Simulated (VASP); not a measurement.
```yaml
crystal:
  lattice:
    - [0.00000, 3.12120, 3.12120]
    - [3.12120, 0.00000, 3.12120]
    - [3.12120, 3.12120, 0.00000]
  atoms:
    - { symbol: Pb, position: [0.00000, 0.00000, 0.00000] }
    - { symbol: Se, position: [0.50000, 0.50000, 0.50000] }
```

The base run (VASP): PBE GGA, plane waves, VASP's PBE PAW potentials (set 64). Settings: 400 eV cut-off, 7×7×7 Γ-centred mesh, Gaussian smearing of 0.050 eV, potentials Pb_d Se.

One setting is varied; ΔE counts from the most expensive setting. The base run took about 30 core-seconds. Costs are core time on shared hosts, one run each; read them as rough ratios.

The pressure holds a Pulay error that shrinks towards high cut-offs, but not steadily: at 300 eV the pressure is further from its converged value than at 250 or 275 eV.

```
setting      cost over the base run  electronic steps  ΔE (meV/atom)  pressure (GPa)
-----------  ----------------------  ----------------  -------------  --------------
ENCUT = 225               about 1/2                12            8.6           -2.65
ENCUT = 275               about 1/2                12            1.6           -0.68
ENCUT = 250    within a factor of 2                12            1.8           -0.69
ENCUT = 300    within a factor of 2                12            1.0           -0.91
ENCUT = 475    within a factor of 2                12           -0.1           -0.57
ENCUT = 500    within a factor of 2                12           -0.1           -0.59
base run                  reference                12            0.0           -0.61
ENCUT = 550    within a factor of 2                12            0.0           -0.58
```

Left out are runs that failed, have no time on record or changed the cell.

The compound is PbSe in the rock salt structure. The cell was not relaxed at this level.
